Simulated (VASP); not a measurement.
CaMgZnSb2 (a cell with a defect): single point with PBE

CaMgZnSb2 (a cell with a defect):

```
CELL_PARAMETERS angstrom
4.61772 -0.00251 -0.01833
-2.31103 3.98669 0.03127
-0.02982 0.04151 7.40041
ATOMIC_POSITIONS crystal
Ca 0.00534 0.99506 0.99666
Mg 0.35862 0.68999 0.61136
Zn 0.65518 0.32869 0.39863
Sb 0.28984 0.66546 0.24409
Sb 0.66226 0.34177 0.77673
```

The cell was built by a generator and needn't be a form met in nature.

- Program: VASP 6.6.1
- Task: single point
- Functional: PBE
- Potentials or basis: VASP PAW PBE potentials, release 64 (Ca_sv, Mg, Zn, Sb)
- Cutoff: 520 eV
- k mesh: 4 × 4 × 2
- Occupations: gaussian, width 0.1 eV
- Spin: no spin polarisation
- Dipole correction: no
- Further INCAR settings: ALGO = Normal; EDIFF = 1e-06; NBANDS = 25

```json
{
  "Pressure": "0.6 GPa",
  "Largest force": "0.794 eV/Å",
  "Band gap on the k mesh": "0.33 eV, direct"
}
```

Forces in eV/Å, atoms in the order of the input:
```
Ca  -0.409  0.188  0.242
Mg  -0.240 -0.170  0.690
Zn  -0.136  0.059 -0.353
Sb   0.454 -0.094  0.143
Sb   0.331  0.018 -0.722
```

Stress tensor (GPa, compression positive):
```
-0.13 -0.61  0.65
-0.61  0.31 -0.24
 0.65 -0.24  1.61
```

Levels at points of the mesh, in eV from the valence-band top:
| k point | band 15 | band 16 | band 17 | band 18 | band 19 | band 20 |
| --- | --- | --- | --- | --- | --- | --- |
| (0.00, 0.00, 0.00) | -0.21 | -0.04 | 0.00 | 0.33 | 1.72 | 2.12 |
| (0.50, 0.00, 0.00) | -2.42 | -1.99 | -1.19 | 0.56 | 2.25 | 2.53 |
| (0.00, 0.50, 0.00) | -2.26 | -1.96 | -1.15 | 0.55 | 2.04 | 2.37 |
| (0.50, 0.50, 0.00) | -2.12 | -1.98 | -1.11 | 0.46 | 1.98 | 2.38 |
| (0.00, 0.00, 0.50) | -0.95 | -0.69 | -0.55 | 0.66 | 1.99 | 2.17 |
| (0.50, 0.00, 0.50) | -1.95 | -1.28 | -1.17 | 0.74 | 1.40 | 1.45 |
| (0.00, 0.50, 0.50) | -1.95 | -1.30 | -1.13 | 0.83 | 1.39 | 1.43 |
| (0.50, 0.50, 0.50) | -1.94 | -1.39 | -1.13 | 0.80 | 1.35 | 1.59 |

Wall time 59 s on 1 thread of Intel(R) Xeon(R) Platinum 8259CL CPU @ 2.50GHz (Skylake/Cascade Lake), with other jobs on the host, peak memory 0.3 GiB.

Caveat: the k mesh is coarse (spacing up to 0.42 Å⁻¹), so the values aren't converged; spin-orbit coupling is left out, which moves the levels of the heavy elements.
